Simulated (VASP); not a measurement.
VASP runs on SiSe₂ (space group Ibam) share one base input (PBE GGA, plane waves, VASP's PBE PAW potentials (set 64)) and change the settings named in each case.

**INCAR**
```
SYSTEM  =  SiSe2
EDIFF  =  1E-6   # SCF stop (eV)
GGA  =  PE
ENCUT  =  300
NELM  =  100   # most electronic steps
ISIF  =  2   # forces and stress, cell fixed
LCHARG  =  F
SIGMA  =  0.01   # width (eV)
LASPH  =  T   # aspherical one-centre terms
LREAL  =  F
ALGO  =  Normal
LWAVE  =  F
PREC  =  Accurate
ISMEAR  =  0
LMAXMIX  =  4
```

File KPOINTS:
```
K-points
0
Gamma
 3 3 3
```

### POSCAR
```
SiSe2
1
   -3.3559770000     4.7487800000     2.9508110000
    3.3559770000    -4.7487800000     2.9508110000
    3.3559770000     4.7487800000    -2.9508110000
Si Se
2 4
Direct
  0.7500000000   0.7500000000   0.0000000000
  0.2500000000   0.2500000000   0.0000000000
  0.3736400000   0.6892700000   0.0629100000
  0.6263600000   0.3107300000   0.9370900000
  0.1263600000   0.1892700000   0.3156300000
  0.8736400000   0.8107300000   0.6843700000
```

POTCAR, in this order: Si Se (PBE.64 set). Program: vasp_std.

Question: The input is changed, and against the base run the pressure rises by 0.04 GPa; the band gap is nearly the same. Which change was made?
(A) GGA removed, POTCAR Si Se (LDA.64 set)
(B) GGA_COMPAT = .FALSE., LNONCOLLINEAR = .TRUE., LSORBIT = .TRUE., MAGMOM = 0.0 0.0 0.0 0.0 0.0 0.0 0.0 0.0 0.0 0.0 0.0 0.0 0.0 0.0 0.0 0.0 0.0 0.0, program vasp_ncl
(C) KPOINTS 5×5×5 Γ-centred mesh

Answer: B, GGA_COMPAT = .FALSE., LNONCOLLINEAR = .TRUE., LSORBIT = .TRUE., MAGMOM = 0.0 0.0 0.0 0.0 0.0 0.0 0.0 0.0 0.0 0.0 0.0 0.0 0.0 0.0 0.0 0.0 0.0 0.0, program vasp_ncl

The 3×3×3 mesh is too coarse for the band gap: going to 5×5×5 lowers it from 2.24 to 2.02 eV, which rules out C. Spin-orbit coupling, at the same mesh, leaves it nearly unchanged.

The structure comes from a computed database's SiSe2 entry; how it stands against other phases isn't given here. The cell was not relaxed at this level.
